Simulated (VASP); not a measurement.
Level of theory: PBE0 hybrid, VASP's PBE PAW potentials (set 64) (plane waves; VASP).

VASP input:

File KPOINTS:
```
Automatic mesh
0
Gamma
5 5 5
0.5 0.5 0.5
```

INCAR:
```
SYSTEM = Na2S
PREC = Accurate; ENCUT = 240; LREAL = .FALSE.
LASPH = .TRUE.; ISYM = 3
EDIFF = 1E-6; NELM = 100; ALGO = Normal
ISMEAR = 0; SIGMA = 0.01
GGA = PE; LHFCALC = .TRUE.; AEXX = 0.25
HFRCUT = -1; PRECFOCK = Fast
ISIF = 2
LWAVE = .FALSE.; LCHARG = .FALSE.
```

POSCAR:
```
Na2S
1
    0.0000000000     3.2998420000     3.2998420000
    3.2998420000     0.0000000000     3.2998420000
    3.2998420000     3.2998420000     0.0000000000
Na S
2 1
Direct
  0.2500000000   0.2500000000   0.2500000000
  0.7500000000   0.7500000000   0.7500000000
  0.0000000000   0.0000000000   0.0000000000
```

POTCAR, in this order: Na_pv S (PBE.64 set). Program: vasp_std.

Output of the run:

**OSZICAR**
```
       N       E                     dE             d eps       ncg     rms          rms(c)
DAV:   1    -0.190321527501E+03   -0.19032E+03   -0.77362E+03   580   0.871E+02
DAV:   2    -0.295822239260E+03   -0.10550E+03   -0.10326E+03   610   0.273E+02
DAV:   3    -0.302420492612E+03   -0.65983E+01   -0.65795E+01   634   0.700E+01
DAV:   4    -0.302497392808E+03   -0.76900E-01   -0.76881E-01   646   0.818E+00
DAV:   5    -0.134049309953E+02    0.28909E+03   -0.18251E+00   550   0.163E+01    0.472E+00
DAV:   6    -0.123162811711E+02    0.10886E+01   -0.23302E+00   532   0.677E+00    0.421E+00
DAV:   7    -0.123341925534E+02   -0.17911E-01   -0.66793E-01   600   0.345E+00    0.356E+00
DAV:   8    -0.123519353904E+02   -0.17743E-01   -0.45525E-02   658   0.108E+00    0.229E+00
DAV:   9    -0.123462181603E+02    0.57172E-02   -0.45184E-03   592   0.466E-01    0.106E+00
DAV:  10    -0.123456987309E+02    0.51943E-03   -0.43990E-03   598   0.345E-01    0.402E-01
DAV:  11    -0.123464642445E+02   -0.76551E-03   -0.88587E-04   586   0.178E-01    0.204E-01
DAV:  12    -0.123469871900E+02   -0.52295E-03   -0.22646E-04   574   0.108E-01    0.152E-01
DAV:  13    -0.123473473817E+02   -0.36019E-03   -0.16760E-04   556   0.789E-02    0.115E-01
DAV:  14    -0.123475852450E+02   -0.23786E-03   -0.93657E-05   580   0.535E-02    0.865E-02
DAV:  15    -0.123477289314E+02   -0.14369E-03   -0.44608E-05   556   0.361E-02    0.647E-02
DAV:  16    -0.123478115589E+02   -0.82628E-04   -0.22541E-05   568   0.253E-02    0.479E-02
DAV:  17    -0.123478580761E+02   -0.46517E-04   -0.12176E-05   550   0.181E-02    0.348E-02
DAV:  18    -0.123478839690E+02   -0.25893E-04   -0.67281E-06   568   0.130E-02    0.247E-02
DAV:  19    -0.123478982734E+02   -0.14304E-04   -0.37376E-06   550   0.939E-03    0.173E-02
DAV:  20    -0.123479061380E+02   -0.78646E-05   -0.20690E-06   568   0.680E-03    0.119E-02
DAV:  21    -0.123479104444E+02   -0.43064E-05   -0.11346E-06   534   0.494E-03    0.810E-03
DAV:  22    -0.123479127942E+02   -0.23498E-05   -0.62086E-07   512   0.365E-03    0.549E-03
DAV:  23    -0.123479140722E+02   -0.12780E-05   -0.33783E-07   410   0.272E-03    0.371E-03
DAV:  24    -0.123479147656E+02   -0.69339E-06   -0.18855E-07   404   0.210E-03
   1 F= -.12347915E+02 E0= -.12347915E+02  d E =-.291645E-78
```

File OUTCAR:
```
------------------------ aborting loop because EDIFF is reached ----------------------------------------
  FORCE on cell =-STRESS in cart. coord.  units (eV):
  Direction    XX          YY          ZZ          XY          YZ          ZX
  --------------------------------------------------------------------------------------
  Total       -2.5056522     -2.5056522     -2.5056522      0.0000000     -0.0000000      0.0000000
  in kB      -55.8627014    -55.8627014    -55.8627014      0.0000000     -0.0000000      0.0000000
  external PRESSURE =     -55.8627014 kB  Pullay stress =       0.0000000 kB
  volume of cell :       71.86
      direct lattice vectors                 reciprocal lattice vectors
     0.000000000  3.299842000  3.299842000    -0.151522406  0.151522406  0.151522406
     3.299842000  0.000000000  3.299842000     0.151522406 -0.151522406  0.151522406
     3.299842000  3.299842000  0.000000000     0.151522406  0.151522406 -0.151522406
 POSITION                                       TOTAL-FORCE (eV/Angst)
 -----------------------------------------------------------------------------------
      1.64992      1.64992      1.64992        -0.000000     -0.000000     -0.000000
      4.94976      4.94976      4.94976         0.000000      0.000000      0.000000
      0.00000      0.00000      0.00000         0.000000      0.000000      0.000000
 -----------------------------------------------------------------------------------
    total drift:                               -0.000000      0.000000      0.000000
  FREE ENERGIE OF THE ION-ELECTRON SYSTEM (eV)
  ---------------------------------------------------
  free  energy   TOTEN  =       -12.3479147656 eV

  energy  without entropy=      -12.3479147656  energy(sigma->0) =      -12.34791477

  exchange ACFDT corr.  =         0.00000000  see jH, gK, PRB 81, 115126
```
(Selected blocks of OUTCAR.)

### OUTCAR
```
 val. band max:       -1.0297153827   @ k =   0.1000   0.1000   0.1000

 cond. band min:       3.3330286335   @ k =   0.1000   0.1000   0.1000


 Fermi energy:        -0.8984849540

 k-point     1 :       0.1000    0.1000    0.1000
  band No.  band energies     occupation
      1     -25.7340      2.00000
      2     -25.7340      2.00000
      3     -25.7312      2.00000
      4     -25.6836      2.00000
      5     -25.6836      2.00000
      6     -25.6786      2.00000
      7     -12.2114      2.00000
      8      -1.2640      2.00000
      9      -1.0297      2.00000
     10      -1.0297      2.00000
     11       3.3330      0.00000
     12       8.3908      0.00000
     13       8.6201      0.00000
     14       8.6201      0.00000

 k-point     2 :       0.3000    0.1000    0.1000
  band No.  band energies     occupation
      1     -25.7359      2.00000
      2     -25.7268      2.00000
      3     -25.7218      2.00000
      4     -25.6997      2.00000
      5     -25.6961      2.00000
      6     -25.6815      2.00000
      7     -12.1082      2.00000
      8      -1.9996      2.00000
      9      -1.2343      2.00000
     10      -1.0600      2.00000
     11       4.4825      0.00000
     12       7.8407      0.00000
     13       8.2135      0.00000
     14       8.6032      0.00000

 k-point     3 :       0.5000    0.1000    0.1000
  band No.  band energies     occupation
      1     -25.7312      2.00000
      2     -25.7173      2.00000
      3     -25.7121      2.00000
      4     -25.7081      2.00000
      5     -25.7058      2.00000
      6     -25.6907      2.00000
      7     -11.9822      2.00000
      8      -2.6648      2.00000
      9      -1.3234      2.00000
     10      -1.1704      2.00000
     11       5.6164      0.00000
     12       6.8108      0.00000
     13       8.0682      0.00000
     14       8.1363      0.00000

 k-point     4 :      -0.3000    0.1000    0.1000
  band No.  band energies     occupation
...
```

At this cut-off the stress carries a Pulay error, which pulls relaxed volumes low.

The structure comes from a computed database's Na2S entry; how it stands against other phases isn't given here. The cell was not relaxed at this level. The run is one of a series of settings (ENCUT = 240 against the base run), some of them coarse on purpose.
